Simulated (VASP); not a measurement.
TaC (space group Fm-3m): the measured cell of entry 9008731 of the Crystallography Open Database is

TaC is taken in the cubic space group Fm-3m (No. 225), the rock salt structure, Pearson symbol cF8. Cell: a = 4.454 Å, b = 4.454 Å, c = 4.454 Å, α = 90.00°, β = 90.00°, γ = 90.00°. Ta on 4a sees 6 C at 2.227 Å and 12 Ta at 3.149 Å. C on 4b is coordinated by 6 Ta at 2.227 Å (octahedral). (Neighbours: up to the widest gap in distance over summed covalent radii, below 1.35, at either atom; cation-cation and far metal-metal contacts left out.)
(The calculation used a cell of 2 atoms; values per cell refer to that cell.)

Calculation: SCAN meta-GGA, VASP's PBE PAW potentials (set 64) (plane waves; VASP). Run with 520 eV cut-off, 16×16×16 Γ-centred mesh, tetrahedra with Blöchl corrections, potentials Ta_pv C.

The calculation is for a static lattice at zero pressure; the measurement, whose temperature isn't given here, holds thermal and zero-point expansion. The entry's conditions were not checked, so it may have been measured under pressure.

Q: How far does the relaxed conventional cell lie from the measured one?

A: 
```json
[
 {"": "a (Å)", "measured": "4.454", "computed": "4.446", "difference": "-0.2 %"},
 {"": "V (Å³/atom)", "measured": "11.04", "computed": "10.99", "difference": "-0.5 %"}
]
```

The structure comes from a measured TaC entry (Fm-3m) of the Crystallography Open Database, whose conditions weren't checked. It was relaxed first. Symmetry was kept, so distortions that lower it aren't found. The electron count is odd and the run is not spin-polarised, which forces a metal.
